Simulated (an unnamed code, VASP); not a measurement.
# Cross-check of MoSeS (2H-MoSSe, 1 layer) between VASP and the unnamed code, part 2 of 2

Wanted: the spread between two codes on one cell, functional and k mesh. Of the first pair: The structure shown is the start of the unnamed-code relaxation below; VASP solves that cell, so the two are compared at the walk's first step.

VASP 6.6.1 and the unnamed code.

So far: The structure; the unnamed code: relaxation, PBE; VASP: single point, PBE, start cell, pair 1.

## Step 3: VASP: single point, PBE, start cell, pair 1 (continued)

Level of this step: PBE, no spin polarisation; plane waves and PAW (Se, Mo_sv, S) (VASP).

Numbers of over 12 decimals in the logs are rounded to 6 here.

Parts of OUTCAR (step 3):

```text
ion  position               nearest neighbor table
   1  0.333  0.667  0.408-   2 2.61   2 2.61   2 2.61
   2  0.000  0.000  0.506-   3 2.46   3 2.46   3 2.46   1 2.61   1 2.61   1 2.61
   3  0.333  0.667  0.592-   2 2.46   2 2.46   2 2.46

  LATTYP: Found a hexagonal cell.
 ALAT       =     3.2500000000
 C/A-ratio  =     5.6594064615

 Subroutine GETGRP returns: Found  6 space group operations
 (whereof  6 operations were pure point group operations)

The static configuration has the point symmetry C_3v.

 Found     19 irreducible k-points:

   k-points           NKPTS =     19   k-points in BZ     NKDIM =     19   number of bands    NBANDS=     19

   dimension x,y,z NGX =    24 NGY =   24 NGZ =  120
   dimension x,y,z NGXF=    48 NGYF=   48 NGZF=  240

   ENCUT  =  400.0 eV  29.40 Ry    5.42 a.u.   5.30  5.30 29.99*2*pi/ulx,y,z

   NELECT =      26.0000    total number of electrons

 k-points in reciprocal lattice and weights: Automatic mesh
   0.00000000  0.00000000  0.00000000       0.007
   0.08333333 -0.00000000  0.00000000       0.042
   0.16666667 -0.00000000  0.00000000       0.042
   0.25000000 -0.00000000  0.00000000       0.042
   0.33333333  0.00000000  0.00000000       0.042
   0.41666667  0.00000000  0.00000000       0.042
   0.50000000 -0.00000000  0.00000000       0.021
   0.08333333  0.08333333  0.00000000       0.042
   0.16666667  0.08333333  0.00000000       0.083
[...]
0.33333333  0.25000000  0.00000000       0.083
   0.33333333  0.33333333  0.00000000       0.014

 dipolmoment           0.000000      0.000000      0.038994 electrons x Angstroem

 average (electrostatic) potential at core
       1 -59.5965       2 -83.1607       3 -92.7354

 E-fermi :  -0.7775

 k-point     1 :       0.0000    0.0000    0.0000
  band No.  band energies     occupation
    ...
      9      -3.6196      2.00000
     10      -3.6188      2.00000
     11      -2.3648      2.00000
     12      -2.3648      2.00000
     13      -1.7034      2.00000
     14       1.2488      0.00000
     15       1.2488      0.00000
     16       1.4211      0.00000
     17       1.4211      0.00000
     18       3.1172      0.00000
    ...

 k-point     2 :       0.0833   -0.0000    0.0000
  band No.  band energies     occupation
    ...
      9      -3.5997      2.00000
     10      -3.5564      2.00000
     11      -2.4851      2.00000
     12      -2.4380      2.00000
     13      -1.7105      2.00000
     14       0.9833      0.00000
     15       1.1035      0.00000
     16       1.2506      0.00000
     17       1.4333      0.00000
     18       3.3064      0.00000
    ...

 k-point     3 :       0.1667   -0.0000    0.0000
  band No.  band energies     occupation
    ...
      9      -3.9835      2.00000
     10      -3.4678      2.00000
     11      -2.6830      2.00000
     12      -2.6700      2.00000
     13      -1.8550      2.00000
     14       0.3629      0.00000
     15       0.9791      0.00000
     16       0.9818      0.00000
     17       1.7201      0.00000
     18       3.7243      0.00000
    ...

  Total       -1.3775116     -1.3775121     -4.2135662      0.0000000      0.0000000      0.0000000
  in kB      -13.1175941    -13.1175982    -40.1244166      0.0000000      0.0000000      0.0000000
  external PRESSURE =     -22.1198696 kB  Pullay stress =       0.0000000 kB

  energy-cutoff  :      400.00
  volume of cell :      168.25
      direct lattice vectors                 reciprocal lattice vectors
     3.250000000  0.000000000  0.000000000     0.307692308  0.177646209  0.000000000
    -1.625000000  2.814583000  0.000000000     0.000000000  0.355292418  0.000000000
     0.000000000  0.000000000 18.393071000     0.000000000  0.000000000  0.054368300

 POSITION                                       TOTAL-FORCE (eV/Angst)
 -----------------------------------------------------------------------------------
      0.00000      1.87639      7.50000         0.000000     -0.000000      1.395049
      0.00000      0.00000      9.30843        -0.000000      0.000000     -0.402661
      0.00000      1.87639     10.89307        -0.000000     -0.000000     -0.992388
 -----------------------------------------------------------------------------------
    total drift:                               -0.000000      0.000557     -0.000525

  FREE ENERGIE OF THE ION-ELECTRON SYSTEM (eV)
  ---------------------------------------------------
  free  energy   TOTEN  =       -20.7868032135 eV

  energy  without entropy=      -20.7868031464  energy(sigma->0) =      -20.78680318

 vacuum level on the upper side and lower side of the slab         4.451         3.680

 total charge
# of ion       s       p       d       tot
------------------------------------------
    1        1.482   2.287   0.052   3.820
    2        2.264   6.177   3.844  12.285
    3        1.362   2.307   0.000   3.669
--------------------------------------------------
tot          5.107  10.771   3.896  19.774

[... 3 further parts left out ...]
```

This run has no spin polarisation, so a moment on Mo, if there is one, isn't seen.

## Step 4: Side by side

Known differences besides the potentials themselves: the data sets hold 36 valence electrons in the unnamed code (on its default PAW (the set named soft_2) files) and 26 in VASP; the cutoff is 420 eV in the unnamed code and 400 eV in VASP. Total energies have different zeros and are not compared.

Forces (eV/Å; atoms numbered as in POSCAR):

```csv
atom,"unnamed code x, y, z","VASP x, y, z"
Se1,"0.000, 0.000, 1.422","0.000, 0.000, 1.395"
Mo2,"0.000, 0.000, -0.432","0.000, 0.000, -0.403"
S3,"0.000, 0.000, -0.990","0.000, 0.000, -0.992"
```

The forces differ by 13 meV/Å r.m.s., which is 2.3 % of the r.m.s. force of 0.586 eV/Å (both taken over all components). Where the cell holds vacuum, a pressure given here is an average over it and none of the material.

## Step 5: unnamed code: relaxation, PBE

This run makes the geometry at which the two programs are then compared.

The structure compared here is the end of the unnamed-code relaxation.

This is the run of step 2 again, met here at its other cell.

## Step 6: VASP: single point, PBE, cell relaxed in part, pair 2

The same cell, functional, mesh and smearing now go to VASP, with its own data sets.

The input, INCAR:

```
SYSTEM = MoSeS
PREC = Accurate
ENCUT = 500
EDIFF = 1E-06
NELM = 120
ISMEAR = -1
SIGMA = 0.05
LREAL = .FALSE.
ALGO = Normal
GGA = PE
NBANDS = 19
LASPH = .TRUE.
LORBIT = 11
LWAVE = .FALSE.
LCHARG = .FALSE.
ISIF = 2
LDIPOL = .TRUE.
IDIPOL = 3
DIPOL = 0.5 0.5 0.502
LVHAR = .TRUE.
GGA_COMPAT = .FALSE.
EFERMI = MIDGAP
NELMDL = -8
```

The input, POSCAR:

```
MoSeS
1.0
    3.2513230161      0.0000000000      0.0000000000
   -1.6256615080      2.8157283278      0.0000000000
    0.0000000000      0.0000000000     18.3930713782
Se Mo S
1 1 1
Direct
    0.3333333333      0.6666666667      0.4125755266
    0.0000000000      0.0000000000      0.5052123365
    0.3333333333      0.6666666667      0.5882953937
```

The input, KPOINTS:

```
Automatic mesh
0
Gamma
12 12 1
0 0 0
```

The projector-augmented-wave data sets are Se, Mo_sv and S (PBE family, release 64).

On the command line:

```
> mpirun -np 1 vasp_std
```

What it wrote:

```text
[... set-up lines as in an earlier step ...]
 entering main loop
       N       E                     dE             d eps       ncg     rms          rms(c)
DAV:   1     0.149353747830E+03    0.14935E+03   -0.13593E+04   978   0.107E+03
DAV:   2    -0.122595454916E+02   -0.16161E+03   -0.15852E+03   994   0.238E+02
DAV:   3    -0.220575091867E+02   -0.97980E+01   -0.97188E+01   990   0.533E+01
DAV:   4    -0.221944789024E+02   -0.13697E+00   -0.13677E+00   896   0.661E+00
[...]
DAV:  24    -0.208929358734E+02   -0.96876E-05   -0.57263E-07   714   0.229E-03    0.525E-04
DAV:  25    -0.208929378074E+02   -0.19340E-05   -0.84915E-08   622   0.799E-04    0.324E-04
DAV:  26    -0.208929382402E+02   -0.43273E-06   -0.11568E-08   522   0.455E-04
   1 F= -.20892938E+02 E0= -.20892938E+02  d E =-.158206E-07
```

From OUTCAR (step 6):

```text
  Total        0.0198131      0.0198131      0.0280350      0.0000000      0.0000000     -0.0000000
  in kB        0.1885200      0.1885200      0.2667514      0.0000000      0.0000000     -0.0000000
  external PRESSURE =       0.2145971 kB  Pullay stress =       0.0000000 kB

 POSITION                                       TOTAL-FORCE (eV/Angst)
 -----------------------------------------------------------------------------------
     -0.00000      1.87715      7.58853        -0.000000      0.000000     -0.033700
      0.00000      0.00000      9.29241         0.000000     -0.000000      0.043839
     -0.00000      1.87715     10.82056        -0.000000      0.000000     -0.010139
 -----------------------------------------------------------------------------------
    total drift:                                0.000000     -0.000000      0.000079

  FREE ENERGIE OF THE ION-ELECTRON SYSTEM (eV)
  ---------------------------------------------------
  free  energy   TOTEN  =       -20.8929382402 eV

  energy  without entropy=      -20.8929382243  energy(sigma->0) =      -20.89293823

[... 1 part as in an earlier step ...]

[... 2 further parts left out ...]
[key lines of the parts left out:]
E-fermi :  -0.7550
```

## Step 7: Side by side

What differs besides the data sets and the points named for the pairs above, as far as they apply: the data sets hold 36 valence electrons in the unnamed code (on its default PAW (the set named soft_2) files) and 26 in VASP; the cutoff is 420 eV in the unnamed code and 500 eV in VASP; the unnamed code's pressure holds a Pulay correction, VASP's none. Total energies have different zeros and are not compared.

Compared:

```csv
quantity,unnamed code,VASP,difference
pressure (GPa),0.00,0.02,-0.02
gap on the k mesh (eV),1.555,1.562,-0.008
```

The largest component of a force difference here is 42 meV/Å. A gap on the mesh is an upper bound, since the band edges may lie between its points. Where the cell holds vacuum, a pressure given here is an average over it and none of the material.

## Step 8: What the set-up changes

Further runs change the set-up of one program: the unnamed code's method, potentials or start, or VASP's data sets, cutoff or form of LDA. The table gives the unnamed code less VASP for each quantity, since a change that brings one quantity closer may part another.

```csv
run,r.m.s. force difference (meV/Å),pressure (GPa),gap on the k mesh (eV)
as above,18,-0.024,-0.0077
"VASP with the data sets Se_sv_GW, Mo and S and a cutoff of 620 eV",17,0.30,-0.0054
```

## Step 9: Results

```
r.m.s. force difference (single point, PBE, start cell, pair 1)           : 2.3 % of the r.m.s. force
r.m.s. force difference (single point, PBE, cell relaxed in part, pair 2) : 18 meV/Å
```

**Reading.** The r.m.s. force difference is 18 meV/Å (single point, PBE, cell relaxed in part, pair 2), beyond the 12 meV/Å picked in this series as the mark of a large difference. The data sets hold unlike numbers of valence electrons (36 in the unnamed code and 26 in VASP), so part of the differences may come from the potentials. Single point, PBE, cell relaxed in part, pair 2, VASP with the data sets Se_sv_GW, Mo and S and a cutoff of 620 eV: the difference in pressure goes from -0.024 to 0.30 GPa; the difference in gap on the k mesh goes from -0.0077 to -0.0054 eV. Such differences can come from data sets, numerical settings and the points named under the comparisons, not from the functional's error against experiment.

[Lines on the potential files, build, host, timing and source positions are cut from VASP's logs without a mark.]

[Logs are printed without paths, hosts, clocks, repeated set-up lines and the standing remarks that a program may print on its own settings, such as how far it seeks lower states.]

[Hosts, paths, dates, database ids (printed as entryN), source tags and the programs' standing remarks are cut or masked in the printed files.]

[VASP runs that did not converge can be left out without a line of their own.]
